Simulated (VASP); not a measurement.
# NaF (P6_3/mmc) in VASP: a series of runs

One crystal, NaF, is run at these levels: PBEsol; tasks: single point, relaxation of cell and atoms.

Everything below comes from runs of VASP 6.6.1. Logs are shortened: lines on timing, memory, paths and dates and some standing lists are left out, and cuts for length are marked.

**1. The crystal as given**

Symmetry: P6_3/mmc, No. 194, hexagonal system. Conventional cell: a = 3.892 Å, b = 3.892 Å, c = 4.585 Å, α = 90.00°, β = 90.00°, γ = 120.00°. Na (site symmetry -6m2) has 5 F at 2.25 to 2.29 Å as nearest neighbours. F (site symmetry -6m2) has 5 Na at 2.25 to 2.29 Å as nearest neighbours.

The cell was built by a generator and needn't be a form met in nature.

**2. Single point, PBEsol**

File INCAR:

```
SYSTEM = NaF
ALGO = Normal ; EDIFF = 1E-6
ENCUT = 520 ; GGA = PS
ISIF = 2 ; ISMEAR = 0
LASPH = .True. ; LCHARG = .False.
LREAL = .False. ; LWAVE = .False.
NBANDS = 22 ; NELM = 100
PREC = Accurate ; SIGMA = 0.02
```

File KPOINTS:

```
k-points
0
Gamma
  6 6 4
  0 0 0
```

File POSCAR:

```
NaF
1.0
    3.8921623970      0.0000030004      0.0000000000
   -1.9460837970      3.3707100112      0.0000000000
    0.0000000000      0.0000000000      4.5847091543
Na F
2 2
Direct
    0.3333333333      0.6666666667      0.2500000000
    0.6666666667      0.3333333333      0.7500000000
    0.6666666667      0.3333333333      0.2500000000
    0.3333333333      0.6666666667      0.7500000000
```

Potentials or basis: VASP PAW PBE potentials, release 64 (Na_pv, F).

Launch:

```console
> cat potpaw_PBE.64/Na_pv/POTCAR potpaw_PBE.64/F/POTCAR > POTCAR
> mpirun -np 1 vasp_std > vasp.out
```

OUTCAR:

```text
SYSTEM = NaF
   EDIFF = 1E-6
   ENCUT = 520
   GGA = PS
   ISIF = 2
   ISMEAR = 0
   LASPH = .True.
   LREAL = .False.
   NELM = 100
   PREC = Accurate

 ion  position               nearest neighbor table
   1  0.333  0.667  0.250-   3 2.25   3 2.25   3 2.25   4 2.29   4 2.29
   2  0.667  0.333  0.750-   4 2.25   4 2.25   4 2.25   3 2.29   3 2.29
   3  0.667  0.333  0.250-   1 2.25   1 2.25   1 2.25   2 2.29   2 2.29
   4  0.333  0.667  0.750-   2 2.25   2 2.25   2 2.25   1 2.29   1 2.29

  LATTYP: Found a hexagonal cell.
 ALAT       =     3.8921623970
 C/A-ratio  =     1.1779336746

  Lattice vectors:

 A1 = (   3.8921623970,   0.0000030004,   0.0000000000)
 A2 = (  -1.9460837970,   3.3707100112,   0.0000000000)
 A3 = (   0.0000000000,   0.0000000000,   4.5847091543)

Analysis of symmetry for initial positions (statically):
=====================================================================
 Subroutine PRICEL returns:
 Original cell was already a primitive cell.

 Routine SETGRP: Setting up the symmetry group for a
 hexagonal supercell.

 Subroutine GETGRP returns: Found 24 space group operations
 (whereof 12 operations were pure point group operations)
 out of a pool of 24 trial point group operations.

The static configuration has the point symmetry D_3d.
 The point group associated with its full space group is D_6h.

Analysis of symmetry for dynamics (positions and initial velocities):
=====================================================================
 Subroutine PRICEL returns:
 Original cell was already a primitive cell.

 Routine SETGRP: Setting up the symmetry group for a
 hexagonal supercell.

 Subroutine GETGRP returns: Found 24 space group operations
 (whereof 12 operations were pure point group operations)
 out of a pool of 24 trial point group operations.

The dynamic configuration has the point symmetry D_3d.
 The point group associated with its full space group is D_6h.

 Subroutine INISYM returns: Found 24 space group operations
 (whereof 12 operations are pure point group operations),
 and found     1 'primitive' translations

----------------------------------------------------------------------------------------

                                     Primitive cell

  volume of cell :      60.1484

  direct lattice vectors                    reciprocal lattice vectors
     3.892162397  0.000003000  0.000000000     0.256926472  0.148336832  0.000000000
    -1.946083797  3.370710011  0.000000000    -0.000000229  0.296673268  0.000000000
     0.000000000  0.000000000  4.584709154     0.000000000  0.000000000  0.218116344

  length of vectors
     3.892162397  3.892162397  4.584709154     0.296673268  0.296673268  0.218116344

  position of ions in fractional coordinates (direct lattice)
     0.333333333  0.666666667  0.250000000
     0.666666667  0.333333333  0.750000000
     0.666666667  0.333333333  0.250000000
     0.333333333  0.666666667  0.750000000

  ion indices of the primitive-cell ions
   primitive index   ion index
                 1           1
                 2           2
                 3           3
                 4           4

----------------------------------------------------------------------------------------

 KPOINTS: k-points

Automatic generation of k-mesh.
 Grid dimensions read from file:
 generate k-points for:    6    6    4

 Generating k-lattice:

  Cartesian coordinates                     Fractional coordinates (reciprocal lattice)
     0.042821079  0.024722805  0.000000000     0.166666667  0.000000000  0.000000000
    -0.000000038  0.049445545  0.000000000     0.000000000  0.166666667  0.000000000
     0.000000000  0.000000000  0.054529086     0.000000000  0.000000000  0.250000000

  Length of vectors
     0.049445545  0.049445545  0.054529086

  Shift w.r.t. Gamma in fractional coordinates (k-lattice)
     0.000000000  0.000000000  0.000000000

 Subroutine IBZKPT returns following result:
 ===========================================

 Found     21 irreducible k-points:

 Following reciprocal coordinates:
            Coordinates               Weight
  0.000000  0.000000  0.000000      1.000000
  0.166667 -0.000000  0.000000      6.000000
  0.333333  0.000000  0.000000      6.000000
  0.500000 -0.000000  0.000000      3.000000
  0.166667  0.166667  0.000000      6.000000
  0.333333  0.166667  0.000000     12.000000
[... 13 lines left out ...]
  0.333333  0.166667  0.500000     12.000000
  0.333333  0.333333  0.500000      2.000000
   k-points           NKPTS =     21   k-points in BZ     NKDIM =     21   number of bands    NBANDS=     22
   number of dos      NEDOS =    301   number of ions     NIONS =      4
   total plane-waves  NPLWV =  32400
   dimension x,y,z NGX =    30 NGY =   30 NGZ =   36
   dimension x,y,z NGXF=    60 NGYF=   60 NGZF=   72
   ions per type =               2   2
   NGX,Y,Z   is equivalent  to a cutoff of  12.81, 12.81, 13.05 a.u.
   NGXF,Y,Z  is equivalent  to a cutoff of  25.63, 25.63, 26.11 a.u.
 SYSTEM =  NaF
   PREC   = accura    normal or accurate (medium, high low for compatibility)
   ISTART =      0    job   : 0-new  1-cont  2-samecut
   ICHARG =      2    charge: 1-file 2-atom 10-const
   ISPIN  =      1    spin polarized calculation?
   LNONCOLLINEAR =      F non collinear calculations
   LSORBIT =      F    spin-orbit coupling
   LASPH  =      T    aspherical Exc in radial PAW
   ENCUT  =  520.0 eV  38.22 Ry    6.18 a.u.   7.24  7.24  8.52*2*pi/ulx,y,z
   NELM   =    100;   NELMIN=  2; NELMDL= -5     # of ELM steps
   EDIFF  = 0.1E-05   stopping-criterion for ELM
   LREAL  =      F    real-space projection
   EDIFFG = 0.1E-04   stopping-criterion for IOM
   NSW    =      0    number of steps for IOM
   IBRION =     -1    ionic relax: 0-MD 1-quasi-New 2-CG
   NFREE  =      0    steps in history (QN), initial steepest desc. (CG)
   ISIF   =      2    stress and relaxation
   ISYM   =      2    0-nonsym 1-usesym 2-fastsym
   POTIM  = 0.5000    time-step for ionic-motion
   TEBEG  =    0.0;   TEEND  =   0.0 temperature during run
   PSTRESS=    0.0 pullay stress
   NELECT =      28.0000    total number of electrons
   NUPDOWN=      -1.0000    fix difference up-down
   EMIN   =  10.00;   EMAX   =-10.00  energy-range for DOS
   EFERMI =   0.00;   METHOD = LEGACY
   ISMEAR =     0;   SIGMA  =   0.02  broadening in eV -4-tet -1-fermi 0-gaus
   EFERMI_NEDOS =   21; number of points for ismear=-14 and -15
   IALGO  =     38    algorithm
   IMIX   =      4    mixing-type and parameters
     AMIX     =   0.40;   BMIX     =  1.00
     AMIX_MAG =   1.60;   BMIX_MAG =  1.00
  volume/ion in A,a.u.               =      15.04       101.48
  Fermi-wavevector in a.u.,A,eV,Ry     =   1.268779  2.397645 21.902669  1.609801
  Thomas-Fermi vector in A             =   2.401856
   LORBIT       =      0    0 simple, 1 ext, 2 COOP (PROOUT), +10 PAW based schemes
   GGA     = PS    functional components
   LHFCALC =     F    Hartree Fock is set to
   AEXX    =    0.0000 exact exchange contribution
   IVDW    =     0    specifies the selected vdW correction
   LEPSILON=     F    determine dielectric tensor
   LRPA    =     F    only Hartree local field effects (RPA)
 non-spin polarized calculation
 Gauss-broadening in eV      SIGMA  =   0.02
  energy-cutoff  :      520.00
  volume of cell :       60.15
 maximum number of plane-waves:      1641
 NGX is ok and might be reduce to    30
   NGX = 15   NGY = 15   NGZ = 17

 number of electron      27.9999991 magnetization

 Free energy of the ion-electron system (eV)
  ---------------------------------------------------
  ext. energy  EPLUGINS =         0.00000000
  ---------------------------------------------------
  free energy    TOTEN  =       -17.35022683 eV

  energy without entropy =      -17.35022683  energy(sigma->0) =      -17.35022683

 E-fermi :  -2.8025     XC(G=0):  -8.1865

 val. band max:       -2.9365507200   @ k =   0.0000   0.0000   0.0000
 cond. band min:       2.6159050567   @ k =   0.0000   0.0000   0.0000
 fundamental gap:      5.5524557766
 Fermi energy:        -2.8024500399

 k-point     1 :       0.0000    0.0000    0.0000
  band No.  band energies     occupation
      1     -21.9301      2.00000
      2     -21.9091      2.00000
      3     -21.8853      2.00000
      4     -21.8853      2.00000
      5     -21.8367      2.00000
      6     -21.8367      2.00000
[... 14 lines left out ...]
     21      14.9522      0.00000
     22      15.2222      0.00000

 k-point     2 :       0.1667   -0.0000    0.0000
  band No.  band energies     occupation
      1     -22.1529      2.00000
      2     -22.0884      2.00000
      3     -21.9213      2.00000
      4     -21.8902      2.00000
      5     -21.8360      2.00000
      6     -21.8034      2.00000
[... 14 lines left out ...]
     21      14.2789      0.00000
     22      14.5179      0.00000

 k-point     3 :       0.3333    0.0000    0.0000
  band No.  band energies     occupation
      1     -22.3378      2.00000
      2     -22.2966      2.00000
      3     -21.8993      2.00000
      4     -21.8992      2.00000
      5     -21.8355      2.00000
      6     -21.8223      2.00000
[... 14 lines left out ...]
     21      12.9440      0.00000
     22      13.5465      0.00000

 k-point     4 :       0.5000   -0.0000    0.0000
  band No.  band energies     occupation
      1     -22.3938      2.00000
      2     -22.3833      2.00000
      3     -21.9035      2.00000
      4     -21.8821      2.00000
      5     -21.8379      2.00000
      6     -21.8354      2.00000
[... 14 lines left out ...]
     21      12.4780      0.00000
     22      13.2059      0.00000

 k-point     5 :       0.1667    0.1667    0.0000
  band No.  band energies     occupation
      1     -22.3009      2.00000
      2     -22.2505      2.00000
      3     -21.9057      2.00000
      4     -21.8995      2.00000
      5     -21.8369      2.00000
      6     -21.8167      2.00000
[... 14 lines left out ...]
     21      13.5280      0.00000
     22      14.4373      0.00000

 k-point     6 :       0.3333    0.1667    0.0000
  band No.  band energies     occupation
      1     -22.3960      2.00000
      2     -22.3751      2.00000
      3     -21.9107      2.00000
      4     -21.8822      2.00000
      5     -21.8380      2.00000
      6     -21.8378      2.00000
[... 14 lines left out ...]
     21      12.9846      0.00000
     22      14.1935      0.00000

 k-point     7 :       0.3333    0.3333    0.0000
  band No.  band energies     occupation
      1     -22.4147      2.00000
      2     -22.4147      2.00000
      3     -21.9204      2.00000
      4     -21.8596      2.00000
      5     -21.8596      2.00000
      6     -21.8405      2.00000
[... 249 lines left out ...]
      6     -21.8188      2.00000
[... 14 lines left out ...]
     21      14.3446      0.00000
     22      14.3446      0.00000

 k-point    18 :       0.5000   -0.0000    0.5000
  band No.  band energies     occupation
      1     -22.5822      2.00000
      2     -22.5822      2.00000
      3     -21.8691      2.00000
      4     -21.8691      2.00000
      5     -21.8123      2.00000
      6     -21.8123      2.00000
[... 14 lines left out ...]
     21      14.0450      0.00000
     22      14.0450      0.00000

 k-point    19 :       0.1667    0.1667    0.5000
  band No.  band energies     occupation
      1     -22.4998      2.00000
      2     -22.4998      2.00000
      3     -21.8680      2.00000
      4     -21.8680      2.00000
      5     -21.8217      2.00000
      6     -21.8217      2.00000
[... 14 lines left out ...]
     21      15.5005      0.00000
     22      15.5005      0.00000

 k-point    20 :       0.3333    0.1667    0.5000
  band No.  band energies     occupation
      1     -22.5806      2.00000
      2     -22.5806      2.00000
      3     -21.8742      2.00000
      4     -21.8742      2.00000
      5     -21.8101      2.00000
      6     -21.8101      2.00000
[... 14 lines left out ...]
     21      15.6374      0.00000
     22      15.6374      0.00000

 k-point    21 :       0.3333    0.3333    0.5000
  band No.  band energies     occupation
      1     -22.6037      2.00000
      2     -22.6037      2.00000
      3     -21.8801      2.00000
      4     -21.8801      2.00000
      5     -21.8057      2.00000
      6     -21.8057      2.00000
[... 14 lines left out ...]
     21      16.8118      0.00000
     22      16.8118      0.00000

------------------------ aborting loop because EDIFF is reached ----------------------------------------

  FORCE on cell =-STRESS in cart. coord.  units (eV):
  Direction    XX          YY          ZZ          XY          YZ          ZX
  --------------------------------------------------------------------------------------
  -------------------------------------------------------------------------------------
  Total        0.0065203      0.0065203      0.0056833     -0.0000000     -0.0000000     -0.0000000
  in kB        0.1736803      0.1736803      0.1513870     -0.0000000     -0.0000000     -0.0000000
  external PRESSURE =       0.1662492 kB  Pullay stress =       0.0000000 kB

 VOLUME and BASIS-vectors are now :
 -----------------------------------------------------------------------------
  energy-cutoff  :      520.00
  volume of cell :       60.15
      direct lattice vectors                 reciprocal lattice vectors
     3.892162397  0.000003000  0.000000000     0.256926472  0.148336832  0.000000000
    -1.946083797  3.370710011  0.000000000    -0.000000229  0.296673268  0.000000000
     0.000000000  0.000000000  4.584709154     0.000000000  0.000000000  0.218116344

 POSITION                                       TOTAL-FORCE (eV/Angst)
 -----------------------------------------------------------------------------------
     -0.00000      2.24714      1.14618         0.000000      0.000000      0.000000
      1.94608      1.12357      3.43853        -0.000000     -0.000000      0.000000
      1.94608      1.12357      1.14618        -0.000000      0.000000      0.000000
     -0.00000      2.24714      3.43853        -0.000000      0.000000      0.000000
 -----------------------------------------------------------------------------------
    total drift:                                0.000000     -0.000000      0.000000

  FREE ENERGIE OF THE ION-ELECTRON SYSTEM (eV)
  ---------------------------------------------------
  free  energy   TOTEN  =       -17.3502268281 eV

  energy  without entropy=      -17.3502268281  energy(sigma->0) =      -17.35022683
```

Wall time 17 s (1 thread of Intel Xeon Platinum 8488C (Sapphire Rapids), shared host); peak memory 0.17 GiB.

What came out:

| Quantity | Value |
| --- | --- |
| Free energy | -17.3502 eV |
| Pressure | 0.0 GPa |
| Band gap on the k mesh | 5.55 eV, direct |

Levels at points of the mesh, in eV from the valence-band top:
```tsv
k point	band 10	band 11	band 12	band 13	band 14	band 15	band 16	band 17	band 18	band 19
(0.00, 0.00, 0.00)	-0.59	-0.59	-0.29	-0.29	0.00	5.55	12.71	12.72	15.35	15.35
(0.50, 0.00, 0.00)	-0.74	-0.70	-0.61	-0.36	-0.17	8.69	10.21	12.69	14.89	15.17
(0.00, 0.00, 0.50)	-0.82	-0.45	-0.45	-0.45	-0.45	7.83	7.83	16.25	16.25	16.25
(0.50, 0.00, 0.50)	-1.28	-0.47	-0.47	-0.26	-0.26	9.74	9.74	12.23	12.23	15.64
```

Caveat: the PAW data sets were made with another functional, which shifts forces and pressure a little. PBEsol gaps usually lie below the measured ones, often by a third to a half.

**3. Relaxation of cell and atoms, PBEsol**

This run uses another cell than the first one, of 16.41 Å³/atom, 1.091 times its volume.

File INCAR:

```
SYSTEM = NaF
PREC = Accurate ; ENCUT = 600
EDIFF = 1E-6 ; ISMEAR = 0
SIGMA = 0.02 ; LREAL = .FALSE.
LASPH = .TRUE. ; NELM = 100
ALGO = Normal ; ISIF = 3
LWAVE = .FALSE. ; LCHARG = .FALSE.
GGA = PS ; IBRION = 2
NSW = 100 ; EDIFFG = -0.005
```

File KPOINTS:

```
Automatic mesh
0
G
  6 6 4
  0 0 0
```

File POSCAR:

```
NaF
1.0
    3.7446900000      0.0000000000      0.0000000000
   -1.8723500000      3.2430000000      0.0000000000
    0.0000000000      0.0000000000      5.4050000000
Na F
2 2
Direct
    0.3333330000      0.6666670000      0.2500000000
    0.6666670000      0.3333330000      0.7500000000
    0.6666670000      0.3333330000      0.2500000000
    0.3333330000      0.6666670000      0.7500000000
```

Potentials or basis: VASP PAW PBE potentials, release 64 (Na_pv, F).

Launch:

```console
> cat potpaw_PBE.64/Na_pv/POTCAR potpaw_PBE.64/F/POTCAR > POTCAR
> mpirun -np 1 vasp_std > vasp.out
```

Wall time 2.5 min (1 thread of Intel Xeon Platinum 8488C (Sapphire Rapids), shared host); peak memory 0.2 GiB.

Results (log left out):

| Property | Result |
| --- | --- |
| Free energy | -17.3634 eV |
| Relaxed volume | 15.02 Å³/atom |
| Relaxed cell | a = 3.889 Å, b = 3.889 Å, c = 4.588 Å, α = 90.00°, β = 90.00°, γ = 120.00° |
| Space group after relaxing (to 0.05 Å) | P6_3/mmc (No. 194) |
| Energy gained by relaxing | 64.7 meV/atom |
| Ionic steps | 13 |
| Pressure after relaxing | 0.0 GPa |
| Band gap on the k mesh | 5.56 eV, direct |

The path:
```csv
step,energy change (eV),largest force (eV/Å),pressure (GPa),volume (Å³)
1,0.0000,0.0000,-0.58,65.64
2,-0.0580,0.0000,-1.00,65.05
3,-0.2070,0.0000,-1.53,63.03
4,0.0750,0.0000,5.73,57.76
5,-0.2399,0.0000,-1.24,62.25
6,-0.2549,0.0000,-0.54,61.11
7,-0.2555,0.0000,-0.75,61.38
8,-0.2556,0.0000,-0.71,61.28
9,-0.2577,0.0000,0.22,59.97
10,-0.2578,0.0000,-0.07,60.26
11,-0.2578,0.0000,0.01,60.20
12,-0.2585,0.0000,-0.04,60.14
13,-0.2586,0.0000,-0.02,60.09
```

Final structure:
```
Na F
1.0
     3.88887    0.00000    0.00000
    -1.94444    3.36786    0.00000
     0.00000    0.00000    4.58802
Na F
2 2
Direct
  0.33333 0.66667 0.25000
  0.66667 0.33333 0.75000
  0.66667 0.33333 0.25000
  0.33333 0.66667 0.75000
```

Levels at points of the mesh, in eV from the valence-band top:
| k point | band 11 | band 12 | band 13 | band 14 | band 15 | band 16 | band 17 | band 18 |
| --- | --- | --- | --- | --- | --- | --- | --- | --- |
| (0.00, 0.00, 0.00) | -0.59 | -0.29 | -0.29 | 0.00 | 5.56 | 12.71 | 12.72 | 15.37 |
| (0.50, 0.00, 0.00) | -0.71 | -0.61 | -0.36 | -0.17 | 8.70 | 10.22 | 12.69 | 14.91 |
| (0.00, 0.00, 0.50) | -0.45 | -0.45 | -0.45 | -0.45 | 7.84 | 7.84 | 16.27 | 16.27 |
| (0.50, 0.00, 0.50) | -0.47 | -0.47 | -0.26 | -0.26 | 9.74 | 9.74 | 12.24 | 12.24 |

Caveat: the PAW data sets were made with another functional, which shifts forces and pressure a little.
